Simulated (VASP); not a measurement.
All values below come from PBE GGA, VASP's PBE PAW potentials (set 64) (plane waves; VASP).

VASP ran on this input.

**POSCAR**
```
K2S
1
    0.0000000000     3.7050000000     3.7050000000
    3.7050000000     0.0000000000     3.7050000000
    3.7050000000     3.7050000000     0.0000000000
K S
2 1
Direct
  0.2500000000   0.2500000000   0.2500000000
  0.7500000000   0.7500000000   0.7500000000
  0.0000000000   0.0000000000   0.0000000000
```

**KPOINTS**
```
Automatic mesh
0
Gamma
4 4 4
0 0 0
```

### INCAR
```
LWAVE=.FALSE.
NELM=100   ! most electronic steps
EDIFF=1E-6
ISIF=2
SYSTEM=K2S
LCHARG=.FALSE.
ENCUT=520   ! plane-wave cut-off (eV)
LASPH=.TRUE.   ! aspherical one-centre terms
GGA=PE
LREAL=.FALSE.   ! projection in real space or not
ISMEAR=0   ! Gaussian
ALGO=Normal   ! blocked Davidson
PREC=Accurate
SIGMA=0.05
```

POTCAR, in this order: K_sv S (PBE.64 set). Program: vasp_std.

The resulting files:

**OUTCAR**
```
 ion  position               nearest neighbor table
   1  0.250  0.250  0.250-   3 3.21   3 3.21   3 3.21   3 3.21   2 3.71   2 3.71   2 3.71   2 3.71
                             2 3.71   2 3.71
   2  0.750  0.750  0.750-   3 3.21   3 3.21   3 3.21   3 3.21   1 3.71   1 3.71   1 3.71   1 3.71
                             1 3.71   1 3.71
   3  0.000  0.000  0.000-   2 3.21   2 3.21   2 3.21   1 3.21   2 3.21   1 3.21   1 3.21   1 3.21
  LATTYP: Found a face centered cubic cell.
 ALAT       =     7.4100000000
 Subroutine PRICEL returns:
 Original cell was already a primitive cell.
 Subroutine GETGRP returns: Found 48 space group operations
The static configuration has the point symmetry O_h .
The dynamic configuration has the point symmetry O_h .
 Subroutine INISYM returns: Found 48 space group operations
 Subroutine IBZKPT returns following result:
 Found      8 irreducible k-points:

 Following reciprocal coordinates:
            Coordinates               Weight
  0.000000  0.000000  0.000000      1.000000
  0.250000  0.000000  0.000000      8.000000
  0.500000  0.000000  0.000000      4.000000
  0.250000  0.250000  0.000000      6.000000
  0.500000  0.250000  0.000000     24.000000
 -0.250000  0.250000  0.000000     12.000000
  0.500000  0.500000  0.000000      3.000000
 -0.250000  0.500000  0.250000      6.000000
   k-points           NKPTS =      8   k-points in BZ     NKDIM =      8   number of bands    NBANDS=     16
   number of dos      NEDOS =    301   number of ions     NIONS =      3
   total plane-waves  NPLWV =  64000
   dimension x,y,z NGX =    40 NGY =   40 NGZ =   40
   dimension x,y,z NGXF=    80 NGYF=   80 NGZF=   80
   ions per type =               2   1
   PREC   = accura    normal or accurate (medium, high low for compatibility)
   ISTART =      0    job   : 0-new  1-cont  2-samecut
   ICHARG =      2    charge: 1-file 2-atom 10-const
   ISPIN  =      1    spin polarized calculation?
   LNONCOLLINEAR =      F non collinear calculations
   LSORBIT =      F    spin-orbit coupling
   INIWAV =      1    electr: 0-lowe 1-rand  2-diag
...
```

OSZICAR:
```
       N       E                     dE             d eps       ncg     rms          rms(c)
DAV:   1     0.160883908522E+03    0.16088E+03   -0.11442E+04   256   0.131E+03
DAV:   2     0.300552070248E+01   -0.15788E+03   -0.15679E+03   272   0.347E+02
DAV:   3    -0.105202735415E+02   -0.13526E+02   -0.13506E+02   480   0.838E+01
DAV:   4    -0.108439620245E+02   -0.32369E+00   -0.32358E+00   360   0.116E+01
DAV:   5    -0.108616313787E+02   -0.17669E-01   -0.17669E-01   416   0.156E+00    0.526E+00
DAV:   6    -0.948079368553E+01    0.13808E+01   -0.42026E+00   320   0.868E+00    0.465E+00
DAV:   7    -0.940008798674E+01    0.80706E-01   -0.11013E+00   336   0.385E+00    0.368E+00
DAV:   8    -0.941602173133E+01   -0.15934E-01   -0.21421E-01   320   0.206E+00    0.502E-01
DAV:   9    -0.941134060857E+01    0.46811E-02   -0.60799E-02   312   0.872E-01    0.495E-01
DAV:  10    -0.941609125825E+01   -0.47506E-02   -0.57498E-03   264   0.372E-01    0.148E-01
DAV:  11    -0.941681427462E+01   -0.72302E-03   -0.19002E-03   312   0.171E-01    0.413E-02
DAV:  12    -0.941706670573E+01   -0.25243E-03   -0.88082E-04   256   0.110E-01    0.488E-02
DAV:  13    -0.941705313985E+01    0.13566E-04   -0.16423E-04   368   0.415E-02    0.813E-03
DAV:  14    -0.941705384025E+01   -0.70040E-06   -0.15254E-06   240   0.805E-03
   1 F= -.94170538E+01 E0= -.94170538E+01  d E =-.297787E-18
```

OUTCAR:
```
------------------------ aborting loop because EDIFF is reached ----------------------------------------
  FORCE on cell =-STRESS in cart. coord.  units (eV):
  Direction    XX          YY          ZZ          XY          YZ          ZX
  --------------------------------------------------------------------------------------
  Total        0.2814443      0.2814443      0.2814443      0.0000000      0.0000000     -0.0000000
  in kB        4.4331093      4.4331093      4.4331093      0.0000000      0.0000000     -0.0000000
  external PRESSURE =       4.4331093 kB  Pullay stress =       0.0000000 kB
  volume of cell :      101.72
      direct lattice vectors                 reciprocal lattice vectors
     0.000000000  3.705000000  3.705000000    -0.134952767  0.134952767  0.134952767
     3.705000000  0.000000000  3.705000000     0.134952767 -0.134952767  0.134952767
     3.705000000  3.705000000  0.000000000     0.134952767  0.134952767 -0.134952767
  FREE ENERGIE OF THE ION-ELECTRON SYSTEM (eV)
  ---------------------------------------------------
  free  energy   TOTEN  =        -9.4170538402 eV

  energy  without entropy=       -9.4170538402  energy(sigma->0) =       -9.41705384
```
(Selected blocks of OUTCAR.)

OUTCAR:
```
 val. band max:       -0.3538403668   @ k =   0.5000   0.5000   0.0000

 cond. band min:       2.0208502999   @ k =   0.0000   0.0000   0.0000


 Fermi energy:        -0.0507469952

 k-point     1 :       0.0000    0.0000    0.0000
  band No.  band energies     occupation
      1     -29.5779      2.00000
      2     -29.4964      2.00000
      3     -13.1713      2.00000
      4     -13.1713      2.00000
      5     -13.1713      2.00000
      6     -12.9353      2.00000
      7     -12.9353      2.00000
      8     -12.9353      2.00000
      9      -9.9660      2.00000
     10      -0.5469      2.00000
     11      -0.5469      2.00000
     12      -0.5469      2.00000
     13       2.0209      0.00000
     14       5.1105      0.00000
     15       5.1105      0.00000
     16       7.1113      0.00000

 k-point     2 :       0.2500    0.0000    0.0000
  band No.  band energies     occupation
      1     -29.5655      2.00000
      2     -29.5078      2.00000
      3     -13.1605      2.00000
      4     -13.1408      2.00000
      5     -13.1408      2.00000
      6     -13.0165      2.00000
      7     -12.9738      2.00000
      8     -12.9738      2.00000
      9      -9.8636      2.00000
     10      -0.8379      2.00000
     11      -0.4834      2.00000
     12      -0.4834      2.00000
     13       3.0730      0.00000
     14       5.2183      0.00000
     15       5.2183      0.00000
     16       6.1057      0.00000

 k-point     3 :       0.5000    0.0000    0.0000
  band No.  band energies     occupation
      1     -29.5362      2.00000
      2     -29.5361      2.00000
      3     -13.1609      2.00000
      4     -13.0806      2.00000
      5     -13.0661      2.00000
      6     -13.0661      2.00000
      7     -13.0565      2.00000
      8     -13.0565      2.00000
      9      -9.7692      2.00000
     10      -0.9701      2.00000
     11      -0.4194      2.00000
     12      -0.4194      2.00000
     13       4.3588      0.00000
...
```

The compound is K2S in the antifluorite structure. The cell was not relaxed at this level.
